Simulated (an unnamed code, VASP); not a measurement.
# Cross-check of CaSe between VASP and the unnamed code, part 3 of 3

Aim: how closely do two programs agree when they are given the same cell, functional and k mesh? The cell is taken from a series of runs on this material, whose earlier steps may have relaxed, scaled, displaced or heated it; both programs get it as it stands.

VASP 6.6.1 and the unnamed code.

So far: Starting point; VASP: zone-centre phonons, PBEsol.

### 3. The unnamed code: zone-centre phonons, PBEsol

Level of this step: the unnamed code beside VASP: Kohn-Sham DFT, plane waves, PBEsol (unnamed code).

The unnamed code runs on its PAW soft_1 files.

The same cell, functional and mesh now go to the unnamed code, which takes its cutoff from its data sets.

The input, input.yaml:

```yaml
crystal:
  lattice:
    - [2.8746987859, 2.8746987859, 0.0]
    - [-2.8746987859, 2.8746987859, 0.0]
    - [0.0, 0.0, 29.72001088]
  atoms:
    - { symbol: Ca, position: [0.0, 0.0, 0.222833663] }
    - { symbol: Ca, position: [0.5, 0.5, 0.3141782535] }
    - { symbol: Se, position: [0.5, 0.5, 0.2162261319] }
    - { symbol: Se, position: [0.0, 0.0, 0.3207857846] }
  periodic: [true, true, false]
kpoints:
  mp_grid: { grid: [8, 8, 1] }
hamiltonian:
  xc: pbesol
  pseudopotentials: { kind: paw, paw: { folder: soft_1 }, xc_functional: pbe }
scf:
  occupations: { method: fixed }
output:
  eigenvalues: true
phonons:
  method: dfpt
  qmesh: [4, 4, 1]
  temperatures: { t_max: 1000, t_step: 50 }
  qpath:
    path: [[0.0, 0.0, 0.0], [0.0, 0.5, 0.0], [0.5, 0.5, 0.0], [0.0, 0.0, 0.0]]
    npoints: 10
  isolated: true
  non_analytic_term:
    high_frequency_dielectric_tensor: [[2.041, 0.0, 0.0], [0.0, 2.041, 0.0], [0.0, 0.0, 1.1814]]
    born_effective_charges:
      - { species: Ca, tensor: [[2.5253, 0.0, 0.0], [0.0, 2.5253, 0.0], [0.0, 0.0, 0.3804]] }
      - { species: Ca, tensor: [[2.5253, 0.0, 0.0], [0.0, 2.5253, 0.0], [0.0, 0.0, 0.3804]] }
      - { species: Se, tensor: [[-2.5253, 0.0, 0.0], [0.0, -2.5253, 0.0], [0.0, 0.0, -0.3804]] }
      - { species: Se, tensor: [[-2.5253, 0.0, 0.0], [0.0, -2.5253, 0.0], [0.0, 0.0, -0.3804]] }
    source: "zone-centre run at this cell"
```

Started as:

```bash
> dft run input.yaml --threads 4 --pin off --max-ram 16384MiB --backend cpu --events-out ev --progress --plain --runs-dir out
```

Numbers of over 12 decimals in the logs are rounded to 6 here.

Log:

```text
Warning: phonons: the dynamical matrix that this run interpolates holds no multipole term above the dipole-dipole one, and a site of this crystal is no centre of inversion, so its interpolated transverse optical and acoustic branches and sound speeds can stay off near Gamma, and the density of states and the thermodynamics with them. What a run solves at a wave vector of phonons.qpoints, Gamma apart, where the deck admits one, is free of this, and under fd what a larger phonons.supercell samples
Warning: crystal.symmetry: narrowed to the stabiliser of the run's FFT grids — unitary ops 16 → 8. A phonons.method: dfpt run fills in the rows of the dynamical matrix that it does not solve by its symmetry operations, which is exact only for operations that map its FFT grids onto themselves: filled in by any other, the frequencies could depend on the order in which like atoms are typed, or, by more than the grids' own error, on where the crystal sits among the grids' points. Excluded: 8 operations. The run can therefore solve more perturbations, solve them on more k-points, or both, and cost more. [rest of the remark cut]
Engine: dft, aarch64-unknown-linux-gnu
Pseudopotentials: kind: paw
Pseudopotential: Ca, paw, valence charge 10, recommended cutoff 420 eV (normal), soft_1/Ca.paw
Pseudopotential: Se, paw, valence charge 16, recommended cutoff 420 eV (normal), soft_1/Se.paw
Functional definition: PBEsol
  exchange = pbesol_x
  correlation = pbesol_c
Crystal: 4 atoms, lattice volume = 491.206 Å³
Basis set: ecut = 420 eV, 9635 PW (Γ), exchange–correlation on 60×60×400 points (8 copies of the dense FFT grid, shifted against one another)
Bands: 32, of which v1, the nominal top of the filled ones, is band 26 counted from 1 (25 counted from 0)
Symmetry: 16 space group operations
k-points: 15 of 64 (irreducible under 8 space group operations)
Non-local potential: Ca, projectors of the file, l = 0: 3, l = 1: 2, l = 2: 2
Non-local potential: Se, projectors of the file, l = 0: 2, l = 1: 2, l = 2: 3, l = 3: 1
PAW form: soft (Blöchl's): semilocal exchange-correlation on the pseudo side does not see the compensation charge
PAW frozen core: Ca, regenerated for the run's functional, and the local potential with it (the file was generated under x = pbe(κ = 0.804, μ = 0.219515), c = pbe(β = 0.066725))
PAW frozen core: Se, regenerated for the run's functional, and the local potential with it (the file was generated under x = pbe(κ = 0.804, μ = 0.219515), c = pbe(β = 0.066725))
PAW one-centre angular grid: Ca, 110 points (default); XC on 64 Gauss nodes
PAW one-centre angular grid: Se, 590 points (default); XC on 64 Gauss nodes
Initial density: superposition of atomic densities (neutral atoms: chi_scale 0, normalization atom)
Initial wavefunctions: pseudopotential atomic-orbital guess
Functional: x = pbesol(κ = 0.804, μ = 0.123457), c = pbesol(β = 0.046)
SCF iter   1: F=—  HF=-14444.155307 eV  |F-HF|=—  |Δ(HF+E_count)|=         —  Δρ=1.37e-2  dr2=3.05e0  ethr=3.10e-3  ⟨swp⟩=10.3  Hψ=2694  notcnv=0  defer=62
preconditioner: auto → Resta (q_TF=auto, 1.876 Å⁻¹)  ε∞=1.5  [insulator: Δε(μ)=3.077 eV  Ē_g=9.386 eV  n_scr=60 (ndim 8)  ℏωp=6.7 eV  f_vac=0.730  ε∞_Penn≈1.5  vacuum switching on, ρ_ref=6.4e-3 e/Å³]
SCF iter   2: F=—  HF=-14443.244830 eV  |F-HF|=—  |Δ(HF+E_count)|=   9.10e-1  Δρ=5.87e-3  dr2=2.69e-1  ethr=3.10e-3  ⟨swp⟩=5.0  Hψ=1010  notcnv=0  defer=57
SCF iter   3: F=—  HF=-14443.216961 eV  |F-HF|=—  |Δ(HF+E_count)|=   2.79e-2  Δρ=2.48e-3  dr2=4.84e-2  ethr=5.17e-4  ⟨swp⟩=3.6  Hψ=827  notcnv=0  defer=60
SCF iter   4: F=—  HF=-14443.233152 eV  |F-HF|=—  |Δ(HF+E_count)|=   1.62e-2  Δρ=6.90e-4  dr2=6.19e-3  ethr=9.30e-5  ⟨swp⟩=5.0  Hψ=1026  notcnv=0  defer=60
SCF iter   5: F=—  HF=-14443.233171 eV  |F-HF|=—  |Δ(HF+E_count)|=   1.95e-5  Δρ=2.99e-4  dr2=4.87e-4  ethr=1.19e-5  ⟨swp⟩=4.5  Hψ=1038  notcnv=0  defer=60
SCF iter   6: F=—  HF=-14443.233588 eV  |F-HF|=—  |Δ(HF+E_count)|=   4.17e-4  Δρ=6.71e-5  dr2=2.08e-5  ethr=9.37e-7  ⟨swp⟩=3.0  Hψ=822  notcnv=0  defer=60
SCF iter   7: F=—  HF=-14443.233600 eV  |F-HF|=—  |Δ(HF+E_count)|=   1.23e-5  Δρ=1.93e-5  dr2=1.94e-6  ethr=4.00e-8  ⟨swp⟩=3.7  Hψ=1073  notcnv=0  defer=59
SCF iter   8: F=—  HF=-14443.233636 eV  |F-HF|=—  |Δ(HF+E_count)|=   3.59e-5  Δρ=5.00e-6  dr2=1.20e-7  ethr=3.72e-9  ⟨swp⟩=3.1  Hψ=1002  notcnv=0  defer=59
SCF iter   9: F=—  HF=-14443.233636 eV  |F-HF|=—  |Δ(HF+E_count)|=   1.80e-7  Δρ=8.21e-7  dr2=3.16e-9  ethr=2.31e-10  ⟨swp⟩=2.9  Hψ=924  notcnv=0  defer=59
SCF iter  10: F=—  HF=-14443.233636 eV  |F-HF|=—  |Δ(HF+E_count)|=   2.51e-9  Δρ=2.00e-7  dr2=1.50e-10  ethr=6.08e-12  ⟨swp⟩=3.1  Hψ=982  notcnv=0  defer=59
SCF iter  11: F=—  HF=-14443.233636 eV  |F-HF|=—  |Δ(HF+E_count)|=   1.08e-9  Δρ=4.86e-8  dr2=1.31e-11  ethr=1.00e-12  ⟨swp⟩=3.1  Hψ=704  notcnv=0  defer=59
SCF iter  12: F=-14443.233636 eV  HF=-14443.233636 eV  |F-HF|=1.82e-11  |Δ(HF+E_count)|=  1.09e-11  Δρ=1.38e-8  dr2=2.75e-12  ethr=1.00e-12  ⟨swp⟩=36.0  Hψ=5201  notcnv=0
SCF 1 converged in 12 iterations: F = -14443.233636 eV  dr2 = 2.75e-12
  greatest PAW one-centre occupation: 1.000 electrons in one spin orbital (limit 2), on the Se atom at site 3 (counted from 0), in its partial waves of l = 2
NSCF: frozen V_eff on 15 k-points
NSCF: frozen V_eff on 21 k-points
DFPT response loops at q = (0, 0, 0) (fractional): preconditioner auto → none (the input reference at scf.mixing.eps_inf says where Resta's filter doesn't serve); β = 0.50; Broyden in place of MSR1
NSCF: frozen V_eff on 128 k-points
DFPT response loops at q = (0, 0.25, 0) (fractional): mixed as the last ones told, above
NSCF: frozen V_eff on 68 k-points
DFPT response loops at q = (0, -0.5, 0) (fractional): mixed as the last ones told, above
NSCF: frozen V_eff on 72 k-points
DFPT response loops at q = (0.25, 0.25, 0) (fractional): mixed as the last ones told, above
NSCF: frozen V_eff on 128 k-points
DFPT response loops at q = (0.25, -0.5, 0) (fractional): mixed as the last ones told, above
NSCF: frozen V_eff on 42 k-points
DFPT response loops at q = (-0.5, -0.5, 0) (fractional): mixed as the last ones told, above
SCF converged after 12 iterations
Free energy (F): -14443.233636 eV
Harris-Foulkes:  -14443.233636 eV  (|F-HF|=1.82e-11)
Internal energy: -14443.233636 eV  (E = F + TS)
E sigma→0 (E₀):  -14443.233636 eV
Fermi energy:    -4.905885 eV
--- Per-component energies (eV) ---
  E_band       = -1632.966878
  E_kinetic    = 733.017195
  E_local      = -90499.681762  (includes V_loc(G=0)·N_el)
  E_nonlocal   = -524.272807
  E_hartree    = 44840.367100
  E_xc         = -424.468613
  E_vxc        = -499.431446  (∫ρ·V_xc dr)
  E_paw        = -5859.910326  (= ΣΔE_a)
  E_vpaw       = -523.331740  (= ΣTr[D̂ρ^β])
  E_aug_tail   = -0.000764  (compensation charges beyond the density's cutoff)
  E_ewald      = 37289.461848
  E_core_change = 2.254493  (= ΣΔE_core)
  E_smearing   = -0.000000  (= −TS)
  E_closure    = 0.000000  (closes the sum)
  Σ components = -14443.233636   (vs F -14443.233636, Δ=0.00e0)
--- Band table (eV; the first three rows and the last of 15) ---
  k-point 0: bands = [... 22 lower, -5.2395, -5.2395, -4.9059, -4.9059, -2.6713, -1.8123 (-1.8123°), -1.6733 (-1.6732°), -0.6837, ... 2 higher]
  k-point 1: bands = [... 22 lower, -5.5367, -5.4209, -5.3558, -5.0710, -2.2448, -1.6285 (-1.6285°), -1.2908 (-1.2908°), -0.8113 (-0.8115°), ... 2 higher]
  k-point 2: bands = [... 22 lower, -6.0874, -5.6529, -5.6025, -5.4155, -1.5103, -1.2292 (-1.2292°), -0.8258 (-0.8258°), -0.6603 (-0.6603°), ... 2 higher]
  k-point 14: bands = [... 22 lower, -6.2630, -6.2630, -5.5713, -5.5713, -2.1834, -2.1834, 0.4169, 0.4169, ... 2 higher]
  ° read free of the cell's end (the report's vacuum.weakly_bound_levels)
--- Phonons (Γ-DFPT): 8 representative perturbations + reference (Σ response iterations 42) ---
  ASR residual: 2.763e-5 → 0.000e0 eV/Å²; symmetrization residual: 1.614e-5 eV/Å²
  The last average, over the group as it would stand without the narrowing to the FFT grids, took up to 5.248e-6 eV/Å² of the zone centre's force constants
  ASR residual per site (eV/Å²): 1.72e-5 2.76e-5 1.51e-5 2.58e-5
  Γ frequencies (cm⁻¹): 0.00 0.00 0.00 71.31 71.31 110.49 169.23 201.26 201.26 205.16 205.16 209.15
--- Phonons (arbitrary-q DFPT): 6 irreducible q on the 4×4×1 mesh ---
  q = [0.0000, 0.0000, 0.0000] (star 1, of the zone-centre solve; hermiticity 7.51e-6, symmetrization 5.33e-12, taken by the last average 1.22e-6): -0.00 0.00 0.00 71.31 71.31 110.49 169.23 201.26 201.26 205.16 205.16 209.15
  q = [0.0000, 0.2500, 0.0000] (star 4, 8 solved perturbations in 416 linear systems a pass and spin channel, the states on 64 of 64 k-point pairs; hermiticity 2.26e-6, symmetrization 4.74e-9, taken by the last average 1.05e-6): 34.78 75.75 95.77 99.80 108.09 125.85 163.97 166.14 190.71 191.56 244.35 267.78
  q = [0.0000, -0.5000, 0.0000] (star 2, 8 solved perturbations in 236 linear systems a pass and spin channel, the states on 34 of 64 k-point pairs; hermiticity 1.01e-6, symmetrization 4.97e-9, taken by the last average 8.36e-7): 74.23 74.23 127.93 127.93 153.95 153.95 162.75 162.75 168.80 168.80 256.16 256.16
  q = [0.2500, 0.2500, 0.0000] (star 4, 12 solved perturbations on 36 of 64 k-point pairs; hermiticity 1.68e-6, symmetrization 3.02e-9, taken by the last average 7.78e-7): 45.04 71.20 91.82 103.55 145.23 146.53 155.88 158.86 207.01 212.11 218.87 228.39
  q = [0.2500, -0.5000, 0.0000] (star 4, 8 solved perturbations in 416 linear systems a pass and spin channel, the states on 64 of 64 k-point pairs; hermiticity 2.50e-6, symmetrization 3.80e-9, taken by the last average 8.48e-7): 69.36 69.36 115.83 115.83 136.94 136.94 159.86 159.86 199.56 199.56 226.70 226.70
  q = [-0.5000, -0.5000, 0.0000] (star 1, 8 solved perturbations in 144 linear systems a pass and spin channel, the states on 21 of 64 k-point pairs; hermiticity 2.14e-6, symmetrization 6.40e-9, taken by the last average 8.68e-7): 65.54 65.54 93.98 93.98 121.08 121.08 158.76 158.76 211.00 211.00 217.02 217.02
  sum rule: each row above includes the acoustic sum rule's correction from the zone centre's row sums; it moved no ω² by more than (0.43 cm⁻¹)²
  mesh force constants: q→R imaginary residual 1.59e-18; ASR residual 2.763e-5 → 0.000e0 eV/Å²; symmetrization residual 3.553e-15 eV/Å²
  interpolated dispersion: 31 rows × 12 modes
  density of states and harmonic sums: on the 16×16×1 q-mesh, interpolated from the force constants of a 4×4×1 supercell (with the dipole–dipole term of supplied tensors)
  largest difference from the sums on the solved wave vectors: F 5.57e-2 eV, S 7.09e-5 and C_V 1.51e-5 eV/K
  zero-point energy: 0.110469 eV/cell   skipped modes (ω ≤ 0): 3   left out of the sums: 9.77e-4 of the cell's modes: C_V's classical limit lies that fraction below 3 k_B per atom; for a crystal, a wire or a layer, F and S can be off by more, and a phonons.interpolated_qmesh denser along its periods is the remedy for the sampling
```

Elapsed: 14 min, on 4 threads of Arm Neoverse V2, shared host; peak memory 2.8 GiB.

The column dr2 measures how far the density is from self-consistency, as an energy; F and HF (Harris–Foulkes) agree once it is small.

### 4. Comparison

Known differences besides the potentials themselves: fixed occupations in the unnamed code, narrow Gaussian smearing in VASP; the unnamed code cuts the interaction across the vacuum, VASP repeats the sheet without a dipole correction; VASP's run holds the zone centre alone; the data sets hold 52 valence electrons in the unnamed code (on its PAW soft_1 files) and 32 in VASP; the cutoff is 420 eV in the unnamed code and 500 eV in VASP; the unnamed code makes its cores anew for this functional, VASP keeps those of its PBE data sets. Total energies have different zeros and are not compared.

Zone-centre modes by rising frequency (cm⁻¹; imaginary ones negative):

```
program                                                                         modes
 unnamed   0.0, 0.0, 0.0, 71.3, 71.3, 110.5, 169.2, 201.3, 201.3, 205.2, 205.2, 209.2
   VASP  -0.6, -0.6, 0.0, 71.6, 71.6, 110.3, 170.1, 204.0, 204.0, 206.4, 208.0, 208.0
```

The two lists differ in the order or number of single and degenerate modes, so they aren't paired one by one; the r.m.s. figure in the results sets the two lists side by side in order. Where the cell holds vacuum, a pressure given here is an average over it and none of the material.

### 5. What came out

* r.m.s. difference of the optical zone-centre modes, each program's sorted by frequency (zone-centre phonons, PBEsol): 1.7 cm⁻¹

The r.m.s. difference of the optical zone-centre modes, each program's sorted by frequency is 1.7 cm⁻¹ (zone-centre phonons, PBEsol). The data sets hold unlike numbers of valence electrons (52 in the unnamed code and 32 in VASP), so part of the differences may come from the potentials. How closely two codes agree says nothing of how well the functional describes the real material.

[Lines on the potential files, build, host, timing and source positions are cut from VASP's logs without a mark.]

[Logs are printed without paths, hosts, clocks, repeated set-up lines and the standing remarks that a program may print on its own settings, such as how far it seeks lower states.]

[Hosts, paths, dates, database ids (printed as entryN), source tags and the programs' standing remarks are cut or masked in the printed files.]

[VASP runs that did not converge can be left out without a line of their own.]
